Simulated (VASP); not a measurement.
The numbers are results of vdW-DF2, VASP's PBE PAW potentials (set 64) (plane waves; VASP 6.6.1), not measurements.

VASP ran on this input.

KPOINTS:
```
k-points along high-symmetry lines
15
Line-mode
Reciprocal
  0.000000   0.000000   0.000000 ! GAMMA
  0.500000  -0.500000   0.500000 ! H

  0.500000  -0.500000   0.500000 ! H
  0.000000  -0.000000   0.500000 ! N

  0.000000  -0.000000   0.500000 ! N
  0.000000   0.000000   0.000000 ! GAMMA

  0.000000   0.000000   0.000000 ! GAMMA
  0.250000   0.250000   0.250000 ! P

  0.250000   0.250000   0.250000 ! P
  0.500000  -0.500000   0.500000 ! H

  0.250000   0.250000   0.250000 ! P
  0.000000  -0.000000   0.500000 ! N
```

### INCAR
```
SYSTEM=Na
PREC=Accurate; ENCUT=520; LREAL=.False.
LASPH=.True.; ICHARG=11
EDIFF=1E-7; NELM=100; ALGO=Normal
ISMEAR=0; SIGMA=0.05
GGA=ML; LUSE_VDW=.True.; AGGAC=0.0
ZAB_VDW=-1.8867
LWAVE=.False.; LCHARG=.False.; LORBIT=11
```

### POSCAR
```
Na
1
   -2.0677475702     2.0677475702     2.0677475702
    2.0677475702    -2.0677475702     2.0677475702
    2.0677475702     2.0677475702    -2.0677475702
Na
1
Direct
  0.0000000000   0.0000000000   0.0000000000
```

POTCAR, in this order: Na_pv (PBE.64 set). Program: vasp_std. Read from the step before: CHGCAR.

What VASP printed:

### OUTCAR
```
 ion  position               nearest neighbor table
   1  0.000  0.000  0.000-
  LATTYP: Found a body centered cubic cell.
 ALAT       =     4.1354951404
 Subroutine PRICEL returns:
 Original cell was already a primitive cell.
 Subroutine GETGRP returns: Found 48 space group operations
The static configuration has the point symmetry O_h .
The dynamic configuration has the point symmetry O_h .
 Subroutine INISYM returns: Found 48 space group operations
   k-points           NKPTS =     90   k-points in BZ     NKDIM =     90   number of bands    NBANDS=      7
   number of dos      NEDOS =    301   number of ions     NIONS =      1
   total plane-waves  NPLWV =  21952
   dimension x,y,z NGX =    28 NGY =   28 NGZ =   28
   dimension x,y,z NGXF=    56 NGYF=   56 NGZF=   56
   ions per type =               1
   PREC   = accura    normal or accurate (medium, high low for compatibility)
   ISTART =      0    job   : 0-new  1-cont  2-samecut
   ICHARG =     11    charge: 1-file 2-atom 10-const
   ISPIN  =      1    spin polarized calculation?
   LNONCOLLINEAR =      F non collinear calculations
   LSORBIT =      F    spin-orbit coupling
   INIWAV =      1    electr: 0-lowe 1-rand  2-diag
   ENCUT  =  520.0 eV  38.22 Ry    6.18 a.u.   6.66  6.66  6.66*2*pi/ulx,y,z
   NELM   =    100;   NELMIN=  2; NELMDL= -5     # of ELM steps
...
```

**OSZICAR**
```
       N       E                     dE             d eps       ncg     rms          rms(c)
DAV:   1     0.213302154119E+02    0.21330E+02   -0.40234E+03  1260   0.847E+02
DAV:   2     0.104640632485E+01   -0.20284E+02   -0.20271E+02  1309   0.135E+02
DAV:   3     0.659499284711E+00   -0.38691E+00   -0.38690E+00  1757   0.265E+01
DAV:   4     0.657148481642E+00   -0.23508E-02   -0.23508E-02  1526   0.173E+00
DAV:   5     0.657106565306E+00   -0.41916E-04   -0.41916E-04  1638   0.203E-01
DAV:   6     0.657105460618E+00   -0.11047E-05   -0.11047E-05  1533   0.281E-02
DAV:   7     0.657105428046E+00   -0.32572E-07   -0.32598E-07  1491   0.453E-03
   1 F= 0.65710543E+00 E0= 0.65747580E+00  d E =-.740735E-03
```

### OUTCAR
```
 val. band max:        1.3851008834   @ k =   0.0714   0.0714   0.4286

 cond. band min:       1.4057881536   @ k =   0.1071  -0.1071   0.5000



 k-point     1 :       0.0000    0.0000    0.0000
  band No.  band energies     occupation
      1     -25.0315      2.00000
      2     -25.0315      2.00000
      3     -25.0315      2.00000
      4      -3.0202      2.00000
      5      12.3729      0.00000
      6      12.3729      0.00000
      7      12.3729      0.00000

 k-point     2 :       0.0357   -0.0357    0.0357
  band No.  band energies     occupation
      1     -25.0322      2.00000
      2     -25.0318      2.00000
      3     -25.0318      2.00000
      4      -2.9735      2.00000
      5      11.8569      0.00000
      6      11.8569      0.00000
      7      12.4169      0.00000

 k-point     3 :       0.0714   -0.0714    0.0714
  band No.  band energies     occupation
      1     -25.0341      2.00000
      2     -25.0329      2.00000
      3     -25.0329      2.00000
      4      -2.8339      2.00000
      5      10.9803      0.00000
      6      10.9803      0.00000
      7      11.5184      0.00000

 k-point     4 :       0.1071   -0.1071    0.1071
  band No.  band energies     occupation
      1     -25.0372      2.00000
      2     -25.0345      2.00000
      3     -25.0345      2.00000
      4      -2.6020      2.00000
      5      10.1046      0.00000
      6      10.1046      0.00000
      7      10.5023      0.00000

 k-point     5 :       0.1429   -0.1429    0.1429
  band No.  band energies     occupation
      1     -25.0409      2.00000
      2     -25.0368      2.00000
      3     -25.0368      2.00000
      4      -2.2791      2.00000
      5       9.2886      0.00000
      6       9.2886      0.00000
      7       9.5703      0.00000

 k-point     6 :       0.1786   -0.1786    0.1786
  band No.  band energies     occupation
      1     -25.0450      2.00000
      2     -25.0395      2.00000
...
```

The density is held fixed in this step, so its total energy and stress have no physical meaning. The occupations and the printed band edges come from filling the levels at the path's k-points alone. They don't give the true Fermi level, and the small gap between the edges isn't real: Na is a metal.

The compound is Na in the bcc structure. It was relaxed first, which changed the volume by -9 %.
